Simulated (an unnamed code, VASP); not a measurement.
# Cross-check of SbBr (honeycomb Sb sheet capped with Br on both sides) between VASP and the unnamed code, part 2 of 2

Wanted: the spread between two codes on one cell, functional and k mesh. Of the first pair: The structure shown is the start of the unnamed-code relaxation below; VASP solves that cell, so the two are compared at the walk's first step.

VASP 6.6.1 and the unnamed code.

So far: Set-up; the unnamed code: relaxation, PBE; VASP: single point, PBE, start cell, pair 1.

**3. VASP: single point, PBE, start cell, pair 1 (continued)**

Level of this step: VASP Kohn-Sham DFT of a periodic cell, PBE, VASP PAW PBE potentials, recommended; plane waves and PAW (Sb, Br) (VASP).

Numbers of over 12 decimals in the logs are rounded to 6 here.

From OUTCAR (step 3):

```text
 ion  position               nearest neighbor table
   1  0.333  0.667  0.504-   3 2.59   2 2.95   2 2.95   2 2.95
   2  0.667  0.333  0.496-   4 2.59   1 2.95   1 2.95   1 2.95
   3  0.333  0.667  0.645-   1 2.59
   4  0.667  0.333  0.355-   2 2.59

----------------------------------------------------------------------------------------

  volume of cell :     412.3343

  direct lattice vectors                    reciprocal lattice vectors
     5.096572000  0.000000000  0.000000000     0.196210315  0.113282074  0.000000000
    -2.548286000  4.413761000  0.000000000     0.000000000  0.226564148  0.000000000
     0.000000000  0.000000000 18.330000000     0.000000000  0.000000000  0.054555374

 Following reciprocal coordinates:
            Coordinates               Weight
  0.000000  0.000000  0.000000      1.000000
  0.250000  0.000000  0.000000      6.000000
  0.500000  0.000000  0.000000      3.000000
  0.250000  0.250000  0.000000      6.000000
   k-points           NKPTS =      4   k-points in BZ     NKDIM =      4   number of bands    NBANDS=     20
   number of dos      NEDOS =    301   number of ions     NIONS =      4
   total plane-waves  NPLWV = 224000
   dimension x,y,z NGX =    40 NGY =   40 NGZ =  140
   dimension x,y,z NGXF=    80 NGYF=   80 NGZF=  280
   ions per type =               2   2
   NGX,Y,Z   is equivalent  to a cutoff of  13.05, 13.05, 12.70 a.u.
   NGXF,Y,Z  is equivalent  to a cutoff of  26.10, 26.10, 25.39 a.u.
 SYSTEM =  unknown system
   PREC   = accura    normal or accurate (medium, high low for compatibility)
   ISTART =      0    job   : 0-new  1-cont  2-samecut
   ICHARG =      2    charge: 1-file 2-atom 10-const
   ISPIN  =      1    spin polarized calculation?
   LNONCOLLINEAR =      F non collinear calculations
   LSORBIT =      F    spin-orbit coupling
   LASPH  =      T    aspherical Exc in radial PAW
   ENCUT  =  520.0 eV  38.22 Ry    6.18 a.u.   9.48  9.48 34.08*2*pi/ulx,y,z
   NELM   =    100;   NELMIN=  2; NELMDL= -5     # of ELM steps
   EDIFF  = 0.1E-05   stopping-criterion for ELM
   LREAL  =      F    real-space projection
   EDIFFG = 0.1E-04   stopping-criterion for IOM
   NSW    =      0    number of steps for IOM
   IBRION =     -1    ionic relax: 0-MD 1-quasi-New 2-CG
   NFREE  =      0    steps in history (QN), initial steepest desc. (CG)
   ISIF   =      2    stress and relaxation
   ISYM   =      2    0-nonsym 1-usesym 2-fastsym
   POTIM  = 0.5000    time-step for ionic-motion
   TEBEG  =    0.0;   TEEND  =   0.0 temperature during run
   PSTRESS=    0.0 pullay stress
   NELECT =      24.0000    total number of electrons
   NUPDOWN=      -1.0000    fix difference up-down
   EMIN   =  10.00;   EMAX   =-10.00  energy-range for DOS
   EFERMI =   0.00;   METHOD = LEGACY
   ISMEAR =    -1;   SIGMA  =   0.05  broadening in eV -4-tet -1-fermi 0-gaus
   EFERMI_NEDOS =   21; number of points for ismear=-14 and -15
   IALGO  =     38    algorithm
   IMIX   =      4    mixing-type and parameters
     AMIX     =   0.40;   BMIX     =  1.00
     AMIX_MAG =   1.60;   BMIX_MAG =  1.00
  volume/ion in A,a.u.               =     103.08       695.64
  Fermi-wavevector in a.u.,A,eV,Ry     =   0.634447  1.198931  5.476660  0.402523
  Thomas-Fermi vector in A             =   1.698445
   LORBIT       =      0    0 simple, 1 ext, 2 COOP (PROOUT), +10 PAW based schemes
   GGA     = PE    functional components
   LHFCALC =     F    Hartree Fock is set to
   AEXX    =    0.0000 exact exchange contribution
   IVDW    =     0    specifies the selected vdW correction
   LEPSILON=     F    determine dielectric tensor
   LRPA    =     F    only Hartree local field effects (RPA)
 non-spin polarized calculation
[...]
NGX is ok and might be reduce to    40
   NGX = 19   NGY = 19   NGZ = 69

 number of electron      24.0000001 magnetization

 Free energy of the ion-electron system (eV)
  ---------------------------------------------------
  PAW double counting   =      1364.63899862    -1244.67702687
  entropy T*S    EENTRO =        -0.00002638
  ext. energy  EPLUGINS =         0.00000000
  ---------------------------------------------------
  free energy    TOTEN  =       -12.54617701 eV

  energy without entropy =      -12.54615063  energy(sigma->0) =      -12.54616382

 E-fermi :  -1.9683

 val. band max:       -2.4836254550   @ k =   0.2500   0.2500   0.0000
 cond. band min:      -1.5408080521   @ k =   0.0000   0.0000   0.0000
 fundamental gap:      0.9428174029
 Fermi energy:        -1.9683346998

 k-point     1 :       0.0000    0.0000    0.0000
  band No.  band energies     occupation
      1     -17.4835      2.00000
      2     -17.3735      2.00000
      3     -13.3902      2.00000
      4      -9.1820      2.00000
      5      -6.2239      2.00000
      6      -5.8568      2.00000
      7      -5.7866      2.00000
      8      -5.7866      2.00000
      9      -4.8651      2.00000
     10      -4.8651      2.00000
     11      -4.0027      2.00000
     12      -4.0027      2.00000
     13      -1.5408      0.00039
     14      -1.1271      0.00000
     15      -1.1271      0.00000
     16       0.4296      0.00000
     17       1.8498      0.00000
     18       2.4884      0.00000
     19       2.7727      0.00000
     20       3.5185      0.00000

 k-point     2 :       0.2500    0.0000    0.0000
  band No.  band energies     occupation
      1     -17.4527      2.00000
      2     -17.3723      2.00000
      3     -13.0597      2.00000
      4     -10.1433      2.00000
      5      -6.7004      2.00000
      6      -6.0999      2.00000
      7      -6.0227      2.00000
      8      -5.0529      2.00000
      9      -4.9401      2.00000
     10      -4.8823      2.00000
     11      -4.1281      2.00000
     12      -3.6906      2.00000
     13      -1.2861      0.00000
     14      -0.7882      0.00000
     15       0.0212      0.00000
     16       0.1508      0.00000
     17       2.3550      0.00000
     18       2.9198      0.00000
     19       3.3626      0.00000
     20       3.7757      0.00000

 k-point     3 :       0.5000    0.0000    0.0000
  band No.  band energies     occupation
      1     -17.4138      2.00000
      2     -17.3792      2.00000
      3     -12.4346      2.00000
      4     -11.2715      2.00000
      5      -6.6570      2.00000
      6      -6.3563      2.00000
      7      -6.2410      2.00000
      8      -5.0538      2.00000
      9      -5.0362      2.00000
     10      -4.9113      2.00000
     11      -4.2130      2.00000
     12      -3.5121      2.00000
     13      -0.9145      0.00000
     14      -0.3504      0.00000
     15       0.8438      0.00000
     16       1.6220      0.00000
     17       2.9182      0.00000
     18       3.2487      0.00000
     19       4.0263      0.00000
     20       4.0360      0.00000

------------------------ aborting loop because EDIFF is reached ----------------------------------------

  FORCE on cell =-STRESS in cart. coord.  units (eV):
  Direction    XX          YY          ZZ          XY          YZ          ZX
  --------------------------------------------------------------------------------------
  augment   -48.13573   -48.13574   -43.77154    -0.00001     0.00000    -0.00000
  -------------------------------------------------------------------------------------
  Total        2.6298460      2.6298462     -2.4803926      0.0000000      0.0000000      0.0000000
  in kB       10.2186013     10.2186021     -9.6378810      0.0000000      0.0000000      0.0000000
  external PRESSURE =       3.5997741 kB  Pullay stress =       0.0000000 kB

 VOLUME and BASIS-vectors are now :
 -----------------------------------------------------------------------------
  energy-cutoff  :      520.00
  volume of cell :      412.33
      direct lattice vectors                 reciprocal lattice vectors
     5.096572000  0.000000000  0.000000000     0.196210315  0.113282074  0.000000000
    -2.548286000  4.413761000  0.000000000     0.000000000  0.226564148  0.000000000
     0.000000000  0.000000000 18.330000000     0.000000000  0.000000000  0.054555374

 POSITION                                       TOTAL-FORCE (eV/Angst)
 -----------------------------------------------------------------------------------
     -0.00000      2.94251      9.24000        -0.000000      0.000000     -0.249863
      2.54829      1.47125      9.09000        -0.000000     -0.000000      0.249863
     -0.00000      2.94251     11.83000        -0.000000      0.000000     -0.457703
      2.54829      1.47125      6.50000         0.000000     -0.000000      0.457703
 -----------------------------------------------------------------------------------
    total drift:                               -0.000000      0.000000      0.000000

  FREE ENERGIE OF THE ION-ELECTRON SYSTEM (eV)
  ---------------------------------------------------
  free  energy   TOTEN  =       -12.5461770123 eV

  energy  without entropy=      -12.5461506286  energy(sigma->0) =      -12.54616382

[... 1 further part left out ...]
```

**4. Differences**

Known differences besides the potentials themselves: the data sets hold 44 valence electrons in the unnamed code (on its default PAW (the set named soft_2) files) and 24 in VASP; the cutoff is 420 eV in the unnamed code and 520 eV in VASP. Total energies have different zeros and are not compared.

Forces (eV/Å; atoms numbered as in POSCAR):

```tsv
atom	unnamed code x, y, z	VASP x, y, z
Sb1	0.000, 0.000, -0.233	0.000, 0.000, -0.250
Sb2	0.000, 0.000, 0.233	0.000, 0.000, 0.250
Br3	0.000, 0.000, -0.470	0.000, 0.000, -0.458
Br4	0.000, 0.000, 0.470	0.000, 0.000, 0.458
```

The forces differ by 8.6 meV/Å r.m.s., which is 4.0 % of the r.m.s. force of 0.213 eV/Å (both taken over all components). Where the cell holds vacuum, a pressure given here is an average over it and none of the material.

**5. The unnamed code: relaxation, PBE**

This run makes the geometry at which the two programs are then compared.

The structure compared here is the end of the unnamed-code relaxation.

This is the run of step 2 again, met here at its other cell.

**6. VASP: single point, PBE, cell relaxed in part, pair 2**

The same cell, functional, mesh and smearing now go to VASP, with its own data sets.

Contents of INCAR:

```
PREC = Accurate ; ENCUT = 520
EDIFF = 1E-6 ; ISMEAR = -1
SIGMA = 0.05 ; LREAL = False
LASPH = True ; NELM = 100
ALGO = Normal ; ISIF = 2
LWAVE = False ; LCHARG = False
GGA = PE ; NBANDS = 20
```

Contents of POSCAR:

```
SbBr
1.0
    5.2517483060      0.0000000000      0.0000000000
   -2.6258741530      4.5481474473      0.0000000000
    0.0000000000      0.0000000000     18.3300000000
Sb Br
2 2
Direct
    0.3333333333      0.6666666667      0.4973791565
    0.6666666667      0.3333333333      0.5026208435
    0.3333333333      0.6666666667      0.6376872488
    0.6666666667      0.3333333333      0.3623127512
```

Contents of KPOINTS:

```
Automatic mesh
0
Gamma
  4 4 1
```

Potentials, in the order of the species: Sb and Br (PBE family, release 64).

The run is started by

```
> mpirun -np 1 vasp_std > vasp.out
```

Output:

```text
[... set-up lines as in an earlier step ...]
 entering main loop
N       E                     dE             d eps       ncg     rms          rms(c)
DAV:   1     0.175039034111E+03    0.17504E+03   -0.71750E+03   160   0.833E+02
DAV:   2     0.180632764239E+02   -0.15698E+03   -0.15294E+03   260   0.136E+02
DAV:   3    -0.120988762556E+02   -0.30162E+02   -0.29944E+02   180   0.690E+01
DAV:   4    -0.131141972572E+02   -0.10153E+01   -0.10137E+01   200   0.163E+01
[...]
DAV:  18    -0.127270147930E+02   -0.37231E-05   -0.86078E-08   172   0.123E-03    0.388E-04
DAV:  19    -0.127270175086E+02   -0.27155E-05   -0.74894E-08   140   0.953E-04    0.529E-04
DAV:  20    -0.127270176078E+02   -0.99176E-07   -0.37075E-09   116   0.310E-04
   1 F= -.12727018E+02 E0= -.12727017E+02  d E =-.408691E-06
```

OUTCAR, selected parts (step 6):

```text
 POSITION                                       TOTAL-FORCE (eV/Angst)
 -----------------------------------------------------------------------------------
     -0.00000      3.03210      9.11696         0.000000      0.000000      0.022539
      2.62587      1.51605      9.21304        -0.000000     -0.000000     -0.022539
     -0.00000      3.03210     11.68881         0.000000     -0.000000     -0.030064
      2.62587      1.51605      6.64119        -0.000000      0.000000      0.030064
 -----------------------------------------------------------------------------------
    total drift:                               -0.000000      0.000000     -0.000000

  FREE ENERGIE OF THE ION-ELECTRON SYSTEM (eV)
  ---------------------------------------------------
  free  energy   TOTEN  =       -12.7270176078 eV

  energy  without entropy=      -12.7270171991  energy(sigma->0) =      -12.72701740

[... 1 further part left out ...]
[key lines of the parts left out:]
E-fermi :  -2.2915
```

**7. Side by side**

What differs besides the data sets and the points named for the pairs above, as far as they apply: the data sets hold 44 valence electrons in the unnamed code (on its default PAW (the set named soft_2) files) and 24 in VASP; the unnamed code's pressure holds a Pulay correction, VASP's none. Total energies have different zeros and are not compared.

Compared:

```tsv
quantity	unnamed code	VASP	difference
pressure (GPa)	-0.03	-0.02	-0.01
gap on the k mesh (eV)	1.491	1.492	-0.001
```

The largest component of a force difference here is 19 meV/Å. A gap on the mesh is an upper bound, since the band edges may lie between its points. Where the cell holds vacuum, a pressure given here is an average over it and none of the material.

**8. Outcome**

| Property | Result |
| --- | --- |
| r.m.s. force difference (single point, PBE, start cell, pair 1) | 4.0 % of the r.m.s. force |
| difference in gap on the k mesh (single point, PBE, cell relaxed in part, pair 2) | -0.0014 eV |
| r.m.s. force difference (single point, PBE, cell relaxed in part, pair 2) | 8.2 meV/Å |

The r.m.s. force difference is 4.0 % of the r.m.s. force (single point, PBE, start cell, pair 1), beyond the 3 % picked in this series as the mark of a large difference. The data sets hold unlike numbers of valence electrons (44 in the unnamed code and 24 in VASP), so part of the differences may come from the potentials. Such differences can come from data sets, numerical settings and the points named under the comparisons, not from the functional's error against experiment.

[Lines on the potential files, build, host, timing and source positions are cut from VASP's logs without a mark.]

[Logs are printed without paths, hosts, clocks, repeated set-up lines and the standing remarks that a program may print on its own settings, such as how far it seeks lower states.]

[Hosts, paths, dates, database ids (printed as entryN), source tags and the programs' standing remarks are cut or masked in the printed files.]

[VASP runs that did not converge can be left out without a line of their own.]
